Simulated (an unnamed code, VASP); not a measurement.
# Cross-check of AlAs between VASP and the unnamed code, part 2 of 2

Aim: how closely do two programs agree when they are given the same cell, functional and k mesh? The cell is taken from a series of runs on this material, whose earlier steps may have relaxed, scaled, displaced or heated it; both programs get it as it stands.

VASP 6.6.1 and the unnamed code.

So far: Set-up; VASP: zone-centre phonons, PBEsol.

### 3. The unnamed code: zone-centre phonons, PBEsol

Level of this step: the unnamed code beside VASP: Kohn-Sham DFT, plane waves, PBEsol (unnamed code).

The unnamed code runs on its PAW soft_1 files.

The same cell, functional and mesh now go to the unnamed code, which takes its cutoff from its data sets.

Input file input.yaml:

```yaml
crystal:
  lattice:
    - [4.2277394487, 0.0, 0.0]
    - [-2.1138697243, 3.6613297632, 0.0]
    - [0.0, 0.0, 24.7]
  atoms:
    - { symbol: Al, position: [0.3333333333, 0.6666666667, 0.4093488361] }
    - { symbol: As, position: [0.6666666667, 0.3333333333, 0.4003677631] }
  periodic: [true, true, false]
kpoints:
  mp_grid: { grid: [9, 9, 1] }
hamiltonian:
  xc: pbesol
  pseudopotentials: { kind: paw, paw: { folder: soft_1 }, xc_functional: pbe }
scf:
  occupations: { method: fixed }
output:
  eigenvalues: true
phonons:
  method: dfpt
```

Started as:

```sh
$ dft run input.yaml --threads 4 --pin off --max-ram 16384MiB --backend cpu --events-out ev --progress --plain --runs-dir out
```

Numbers of over 12 decimals in the logs are rounded to 6 here.

What it wrote:

```text
Engine: dft, aarch64-unknown-linux-gnu
Pseudopotentials: kind: paw
Pseudopotential: Al, paw, valence charge 3, recommended cutoff 420 eV (normal), soft_1/Al.paw
Pseudopotential: As, paw, valence charge 15, recommended cutoff 420 eV (normal), soft_1/As.paw
Functional definition: PBEsol
  exchange = pbesol_x
  correlation = pbesol_c
Crystal: 2 atoms, lattice volume = 382.335 Å³
Basis set: ecut = 420 eV, 7445 PW (Γ), exchange–correlation on 60×60×360 points (8 copies of the dense FFT grid, shifted against one another)
Bands: 13, of which v1, the nominal top of the filled ones, is band 9 counted from 1 (8 counted from 0)
Symmetry: 6 space group operations
k-points: 25 of 81 (irreducible under 2 space group operations, time reversal used)
Non-local potential: Al, projectors of the file, l = 0: 2, l = 1: 2, l = 2: 1
Non-local potential: As, projectors of the file, l = 0: 2, l = 1: 2, l = 2: 3, l = 3: 1
PAW form: soft (Blöchl's): semilocal exchange-correlation on the pseudo side does not see the compensation charge
PAW frozen core: Al, regenerated for the run's functional, and the local potential with it (the file was generated under x = pbe(κ = 0.804, μ = 0.219515), c = pbe(β = 0.066725))
PAW frozen core: As, regenerated for the run's functional, and the local potential with it (the file was generated under x = pbe(κ = 0.804, μ = 0.219515), c = pbe(β = 0.066725))
PAW one-centre angular grid: Al, 110 points (default); XC on 64 Gauss nodes
PAW one-centre angular grid: As, 590 points (default); XC on 64 Gauss nodes
Initial density: superposition of atomic densities (neutral atoms: chi_scale 0, normalization atom)
Initial wavefunctions: pseudopotential atomic-orbital guess
Functional: x = pbesol(κ = 0.804, μ = 0.123457), c = pbesol(β = 0.046)
SCF iter   1: F=—  HF=-5337.601093 eV  |F-HF|=—  |Δ(HF+E_count)|=         —  Δρ=1.44e-2  dr2=1.58e0  ethr=3.10e-3  ⟨swp⟩=6.1  Hψ=1969  notcnv=0  defer=49
preconditioner: auto → none  [insulator: Δε(μ)=1.060 eV  Ē_g=8.940 eV  n_scr=12 (ndim 8)  ℏωp=5.4 eV  f_vac=0.776  ε∞_Penn≈1.4]
SCF iter   2: F=—  HF=-5337.213679 eV  |F-HF|=—  |Δ(HF+E_count)|=   3.87e-1  Δρ=6.29e-3  dr2=2.75e-1  ethr=3.10e-3  ⟨swp⟩=4.0  Hψ=821  notcnv=0  defer=48
SCF iter   3: F=—  HF=-5337.167972 eV  |F-HF|=—  |Δ(HF+E_count)|=   4.57e-2  Δρ=3.27e-3  dr2=1.17e-1  ethr=1.53e-3  ⟨swp⟩=4.3  Hψ=802  notcnv=0  defer=48
SCF iter   4: F=—  HF=-5337.147452 eV  |F-HF|=—  |Δ(HF+E_count)|=   2.05e-2  Δρ=1.61e-3  dr2=1.52e-2  ethr=6.52e-4  ⟨swp⟩=2.9  Hψ=638  notcnv=0  defer=50
SCF iter   5: F=—  HF=-5337.143772 eV  |F-HF|=—  |Δ(HF+E_count)|=   3.68e-3  Δρ=5.30e-4  dr2=1.26e-3  ethr=8.46e-5  ⟨swp⟩=2.7  Hψ=554  notcnv=0  defer=50
SCF iter   6: F=—  HF=-5337.143547 eV  |F-HF|=—  |Δ(HF+E_count)|=   2.25e-4  Δρ=1.13e-4  dr2=7.66e-5  ethr=7.00e-6  ⟨swp⟩=2.2  Hψ=465  notcnv=0  defer=50
SCF iter   7: F=—  HF=-5337.143538 eV  |F-HF|=—  |Δ(HF+E_count)|=   8.86e-6  Δρ=2.05e-5  dr2=1.97e-6  ethr=4.25e-7  ⟨swp⟩=2.9  Hψ=471  notcnv=0  defer=50
SCF iter   8: F=—  HF=-5337.143509 eV  |F-HF|=—  |Δ(HF+E_count)|=   2.96e-5  Δρ=4.01e-6  dr2=7.58e-8  ethr=1.09e-8  ⟨swp⟩=3.0  Hψ=482  notcnv=0  defer=47
SCF iter   9: F=—  HF=-5337.143509 eV  |F-HF|=—  |Δ(HF+E_count)|=   5.65e-9  Δρ=9.49e-7  dr2=7.98e-9  ethr=4.21e-10  ⟨swp⟩=3.0  Hψ=683  notcnv=0  defer=46
SCF iter  10: F=—  HF=-5337.143509 eV  |F-HF|=—  |Δ(HF+E_count)|=  4.80e-10  Δρ=9.95e-8  dr2=1.01e-10  ethr=1.00e-12  ⟨swp⟩=17.5  Hψ=3653  notcnv=0
SCF iter  11: F=-5337.143509 eV  HF=-5337.143509 eV  |F-HF|=1.09e-11  |Δ(HF+E_count)|=  3.64e-12  Δρ=2.47e-8  dr2=6.64e-12  ethr=1.00e-12  ⟨swp⟩=8.0  Hψ=1441  notcnv=0
SCF 1 converged in 11 iterations: F = -5337.143509 eV  dr2 = 6.64e-12
  greatest PAW one-centre occupation: 0.999 electrons in one spin orbital (limit 2), on the As atom at site 1 (counted from 0), in its partial waves of l = 2
DFPT response loops at Γ: preconditioner auto → none (the input reference at scf.mixing.eps_inf says where Resta's filter doesn't serve); β = 0.50; Broyden in place of MSR1
SCF converged after 11 iterations
Free energy (F): -5337.143509 eV
Harris-Foulkes:  -5337.143509 eV  (|F-HF|=1.09e-11)
Internal energy: -5337.143509 eV  (E = F + TS)
E sigma→0 (E₀):  -5337.143509 eV
Fermi energy:    -5.254027 eV
--- Per-component energies (eV) ---
  E_band       = -473.687985
  E_kinetic    = 116.216062
  E_local      = -12941.711930  (includes V_loc(G=0)·N_el)
  E_nonlocal   = -382.058675
  E_hartree    = 6475.114082
  E_xc         = -104.457614
  E_vxc        = -99.239031  (∫ρ·V_xc dr)
  E_paw        = -2427.986125  (= ΣΔE_a)
  E_vpaw       = -117.122486  (= ΣTr[D̂ρ^β])
  E_aug_tail   = -0.000009  (compensation charges beyond the density's cutoff)
  E_ewald      = 3926.755131
  E_core_change = 0.985569  (= ΣΔE_core)
  E_smearing   = -0.000000  (= −TS)
  E_closure    = 0.000000  (closes the sum)
  Σ components = -5337.143509   (vs F -5337.143509, Δ=0.00e0)
--- Band table (eV; the first three rows and the last of 25) ---
  k-point 0: bands = [... 5 lower, -16.0068, -6.9992, -6.2313, -6.2313, -4.6418, -1.1706, -1.0994, -1.0994]
  k-point 1: bands = [... 5 lower, -15.9240, -7.2769, -6.7988, -6.3771, -3.7851, -1.2703 (-1.2703°), -1.0037, -0.7097]
  k-point 2: bands = [... 5 lower, -15.6939, -8.5649, -6.6923, -6.5308, -3.1894, -1.3244 (-1.3244°), -0.6599, -0.0765]
  k-point 24: bands = [... 5 lower, -15.2317, -9.8663, -7.7966, -5.8114, -2.4531, -1.4310, -0.7357, 0.5664]
  ° read free of the cell's end (the report's vacuum.weakly_bound_levels)
--- Phonons (Γ-DFPT): 4 representative perturbations + reference, on 25 of 81 k-points (Σ response iterations 16) ---
  k mesh reduced under 2 symmetry operations, with k and −k counted as one. Each operation leaves every solved perturbation unchanged. A smaller set is not used because it would not reduce the number of displacements times k-points to solve
  ASR residual: 5.704e-5 → 0.000e0 eV/Å²; symmetrization residual: 7.726e-6 eV/Å²
  ASR residual per site (eV/Å²): 9.06e-6 5.70e-5
  Γ frequencies (cm⁻¹): 0.00 0.00 0.00 67.99 353.28 353.28
  non-analytic LO–TO correction: not included (Born effective charges unavailable; polar crystals: no LO–TO splitting at Γ)
```

Elapsed: 20 s, on 4 threads of Arm Neoverse V1, shared host; peak memory 0.99 GiB.

In the SCF lines HF is the Harris–Foulkes energy and dr2 the Hartree energy of the density residual, in eV; the loop may stop once dr2 is under the threshold and the program's other checks hold. Hψ counts applications of the Hamiltonian.

### 4. Differences

Known differences besides the potentials themselves: fixed occupations in the unnamed code, narrow Gaussian smearing in VASP; the unnamed code cuts the interaction across the vacuum, VASP repeats the sheet without a dipole correction; the data sets hold 18 valence electrons in the unnamed code (on its PAW soft_1 files) and 8 in VASP; the cutoff is 420 eV in the unnamed code and 500 eV in VASP; the unnamed code makes its cores anew for this functional, VASP keeps those of its PBE data sets. Total energies have different zeros and are not compared.

Compared:

| quantity | unnamed code | VASP | difference |
| --- | --- | --- | --- |
| optical mode 1 (cm⁻¹) | 68.0 | 66.1 | +2.79 % |
| optical mode 2 to 3 (cm⁻¹) | 353.3 | 355.7 | -0.69 % |

Modes are paired by rising frequency, not by their patterns, so a pair may set unlike modes beside each other; they are those without the splitting of longitudinal modes. Where the cell holds vacuum, a pressure given here is an average over it and none of the material.

### 5. Outcome

```yaml
r_m_s_difference_of_the_optical_zone_centre_modes_each_program_s_sorted_by_frequency_zone_centre_phonons_pbesol: 2.3 cm⁻¹
difference_in_optical_mode_1_zone_centre_phonons_pbesol: +2.8 %
```

What this shows: The r.m.s. difference of the optical zone-centre modes, each program's sorted by frequency is 2.3 cm⁻¹ (zone-centre phonons, PBEsol). The data sets hold unlike numbers of valence electrons (18 in the unnamed code and 8 in VASP), so part of the differences may come from the potentials. Among the rows given in per cent, the largest difference of the zone-centre phonons, PBEsol pair is in optical mode 1, +2.8 %. Such differences can come from data sets, numerical settings and the points named under the comparisons, not from the functional's error against experiment.

[Lines on the potential files, build, host, timing and source positions are cut from VASP's logs without a mark.]

[Logs are printed without paths, hosts, clocks, repeated set-up lines and the standing remarks that a program may print on its own settings, such as how far it seeks lower states.]

[Hosts, paths, dates, database ids (printed as entryN), source tags and the programs' standing remarks are cut or masked in the printed files.]

[VASP runs that did not converge can be left out without a line of their own.]
